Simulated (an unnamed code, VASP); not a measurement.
# Te2Mo (MoTe2 monolayer) in two plane-wave programs, part 2 of 2

Aim: how closely do two programs agree when they are given the same cell, functional and k mesh?

VASP 6.6.1 and the unnamed code.

So far: Set-up; the unnamed code: band structure, PBE; VASP: band structure, PBE.

## 4. Side by side

Known differences besides the PAW data sets themselves: the data sets hold 46 valence electrons in the unnamed code (default PAW (the set named soft_2) files) and 26 in VASP; the cutoff is 420 eV in the unnamed code and 370 eV in VASP. Total energies have different zeros and are not compared.

The two programs side by side:

```tsv
quantity	unnamed code	VASP	difference
gap over the path points (eV)	1.090	1.090	0.000
```

Levels at points of the path, from each program's valence-band top (eV; 4 filled, then empty):

```tsv
k (reciprocal lattice)	unnamed code	VASP
0.000 0.000 0.000	-1.63 -0.86 -0.86 -0.47 3.05 3.05 3.32	-1.63 -0.87 -0.87 -0.47 3.05 3.05 3.33
0.136 0.000 0.000	-1.43 -1.17 -0.77 -0.51 2.21 2.30 2.83	-1.43 -1.18 -0.77 -0.51 2.22 2.30 2.84
0.318 0.000 0.000	-1.93 -1.41 -0.94 -0.73 1.45 1.79 2.55	-1.93 -1.40 -0.94 -0.73 1.45 1.79 2.55
0.500 0.000 0.000	-2.26 -1.64 -0.74 -0.31 1.40 1.73 3.27	-2.27 -1.63 -0.73 -0.31 1.41 1.73 3.26
0.470 0.061 0.000	-2.33 -1.62 -1.00 -0.26 1.42 1.75 3.28	-2.34 -1.61 -1.00 -0.26 1.43 1.75 3.28
0.409 0.182 0.000	-2.70 -2.25 -1.63 -0.17 1.35 2.05 2.31	-2.70 -2.25 -1.62 -0.17 1.35 2.05 2.31
0.348 0.303 0.000	-2.92 -2.91 -1.73 -0.01 1.11 1.88 2.47	-2.92 -2.90 -1.72 -0.01 1.11 1.88 2.48
0.303 0.303 0.000	-2.91 -2.91 -1.69 -0.06 1.17 1.91 2.37	-2.91 -2.90 -1.68 -0.07 1.17 1.91 2.37
0.182 0.182 0.000	-2.58 -1.63 -0.92 -0.52 1.24 1.76 2.00	-2.58 -1.64 -0.91 -0.52 1.24 1.76 2.00
0.061 0.061 0.000	-1.51 -1.09 -0.73 -0.49 2.50 2.55 2.98	-1.51 -1.09 -0.73 -0.49 2.50 2.55 2.99
```

At this near-relaxed geometry the largest component of a force difference is 11 meV/Å. Among the levels compared (up to four filled and three empty ones at each point), filled levels agree within 12 meV and empty ones within 6 meV.

## 5. VASP: single point, PBE

A single point gives forces, pressure and levels at one fixed geometry, so differences don't come from the geometry; what else differs is listed under the comparison. The cell compared in this pair holds 207.37 Å³, against 130.97 Å³ for the pair before.

File INCAR:

```
SYSTEM = Te2Mo
PREC = Accurate
ENCUT = 370
EDIFF = 1E-08
NELM = 100
ISMEAR = 0
SIGMA = 0.01
LREAL = .FALSE.
ALGO = Normal
GGA = PE
NBANDS = 19
LASPH = .TRUE.
LORBIT = 11
LWAVE = .TRUE.
LCHARG = .FALSE.
KPAR = 8
```

File POSCAR:

```
Te2Mo
1.0
    3.5500000000      0.0000000000      0.0000000000
   -1.7750000000      3.0743901834      0.0000000000
    0.0000000000      0.0000000000     19.0000000000
Mo Te
1 2
Direct
    0.3333333333      0.6666666667      0.5000000000
    0.6666666667      0.3333333333      0.5952904824
    0.6666666667      0.3333333333      0.4047095176
```

File KPOINTS:

```
Automatic mesh
0
Gamma
9 9 1
0 0 0
```

Potentials, in the order of the species: Mo_sv_GW and Te_GW (PBE family, release 64).

Command:

```
> mpirun -np 8 vasp_std
```

Numbers of over 12 decimals in the logs are rounded to 6 here.

The program printed:

```text
[banner, memory and clock lines left out]
running    8 mpi-ranks, on    1 nodes
[...]
[... a notice as in an earlier step ...]

 LDA part: xc-table for (Slater+PW92), standard interpolation
 POSCAR, INCAR and KPOINTS ok, starting setup
[...]
entering main loop
       N       E                     dE             d eps       ncg     rms          rms(c)
DAV:   1     0.175477952908E+03    0.17548E+03   -0.10301E+04   592   0.824E+02
DAV:   2    -0.129036062623E+01   -0.17677E+03   -0.17359E+03   701   0.295E+02
DAV:   3    -0.202129494993E+02   -0.18923E+02   -0.18746E+02   696   0.952E+01
DAV:   4    -0.211475123408E+02   -0.93456E+00   -0.92798E+00   768   0.251E+01
[...]
DAV:  21    -0.188191000166E+02   -0.41065E-06   -0.16001E-08   580   0.602E-04    0.274E-05
DAV:  22    -0.188191001354E+02   -0.11877E-06   -0.36288E-09   456   0.267E-04    0.247E-05
DAV:  23    -0.188191001451E+02   -0.96607E-08   -0.39603E-10   384   0.138E-04
   1 F= -.18819100E+02 E0= -.18819100E+02  d E =-.265084E-28
 writing wavefunctions
```

From OUTCAR (step 5):

```text
  Total       -0.0747076     -0.0747076     -0.1596757      0.0000000     -0.0000000     -0.0000000
  in kB       -0.5772110     -0.5772110     -1.2336969      0.0000000     -0.0000000     -0.0000000
  external PRESSURE =      -0.7960396 kB  Pullay stress =       0.0000000 kB

 POSITION                                       TOTAL-FORCE (eV/Angst)
 -----------------------------------------------------------------------------------
     -0.00000      2.04959      9.50000        -0.000000      0.000000      0.000000
      1.77500      1.02480     11.31052         0.000000     -0.000000     -0.020388
      1.77500      1.02480      7.68948         0.000000     -0.000000      0.020388
 -----------------------------------------------------------------------------------
    total drift:                                0.000001     -0.000001     -0.000000

  FREE ENERGIE OF THE ION-ELECTRON SYSTEM (eV)
  ---------------------------------------------------
  free  energy   TOTEN  =       -18.8191001451 eV

  energy  without entropy=      -18.8191001451  energy(sigma->0) =      -18.81910015

[... 1 part as in an earlier step ...]

[... 2 further parts left out ...]
[key lines of the parts left out:]
E-fermi :  -0.1549
```

## 6. The unnamed code: single point, PBE

The same cell, functional, mesh and smearing now go to the unnamed code, which takes its cutoff from its data sets.

File input.yaml:

```yaml
crystal:
  lattice:
    - [3.55, 0.0, 0.0]
    - [-1.775, 3.0743901834, 0.0]
    - [0.0, 0.0, 19.0]
  atoms:
    - { symbol: Mo, position: [0.3333333333, 0.6666666667, 0.5] }
    - { symbol: Te, position: [0.6666666667, 0.3333333333, 0.5952904824] }
    - { symbol: Te, position: [0.6666666667, 0.3333333333, 0.4047095176] }
hamiltonian:
  xc: pbe
  pseudopotentials: { kind: paw }
kpoints:
  mp_grid: { grid: [9, 9, 1] }
scf:
  occupations: { method: gaussian, width: 0.01 }
  n_extra_bands: 4
output:
  forces: true
  eigenvalues: true
```

Command:

```
> dft run input.yaml --threads 2 --pin off --max-ram 4608MiB --backend cpu --events-out ev --progress --plain --runs-dir out
```

The program printed:

```text
[...]
Crystal: 3 atoms, lattice volume = 207.368 Å³
Basis set: ecut = 420 eV, 4005 PW (Γ), exchange–correlation on 48×48×256 points (8 copies of the dense FFT grid, shifted against one another)
Bands: 27, of which v1, the nominal top of the filled ones, is band 23 counted from 1 (22 counted from 0)
Symmetry: 12 space group operations
[...]
k-points: 12 of 81 (time reversal used)
[...]
max |Σ_I F_I| component: 1.85e-17 eV/Å
--- Band table (eV; the first three rows and the last of 12) ---
  k-point 0: bands = [... 19 lower, -0.2801, 0.4848, 0.4848, 0.8808, 4.3995, 4.3995, 4.6680, 4.6680]
  k-point 1: bands = [... 19 lower, -0.1441, 0.2701, 0.5873, 0.8599, 3.8053, 3.8314, 4.3264, 4.5343]
  k-point 2: bands = [... 19 lower, -0.1934, 0.2216, 0.3142, 0.6565, 2.9363, 3.4792, 3.6503, 4.7717]
  k-point 11: bands = [... 19 lower, -1.5731, -1.5635, -0.3863, 1.3486, 2.4387, 3.2152, 3.8523, 5.3595]
[key lines of the parts left out:]
SCF converged after 7 iterations
Free energy (F): -18916.729322 eV
Fermi energy:    1.893667 eV
```

It took 5.1 s on 2 threads of Arm Neoverse N1, shared host; peak memory 0.4 GiB; 9.3 s of CPU time.

## 7. Side by side

Both answers:

```tsv
quantity	unnamed code	VASP	difference
gap on the k mesh (eV)	1.090	1.090	0.000
```

At this near-relaxed geometry the largest component of a force difference is 11 meV/Å.

## 8. Results

```yaml
difference_in_gap_over_the_path_points_band_structure_pbe: 0 eV
difference_in_gap_on_the_k_mesh_single_point_pbe: -1.4e-4 eV
```

The difference in gap on the k mesh is -1.4e-4 eV (single point, PBE), within the 0.08 eV picked in this series as the mark of a large difference. Differences of this kind measure data sets and numerical settings, not the functional's error against experiment.

[Lines on the potential files, build, host, timing and source positions are cut from VASP's logs without a mark.]

[Logs are printed without paths, hosts, clocks, repeated set-up lines and the standing remarks that a program may print on its own settings, such as how far it seeks lower states.]

[Hosts, paths, dates, database ids (printed as entryN), source tags and the programs' standing remarks are cut or masked in the printed files.]
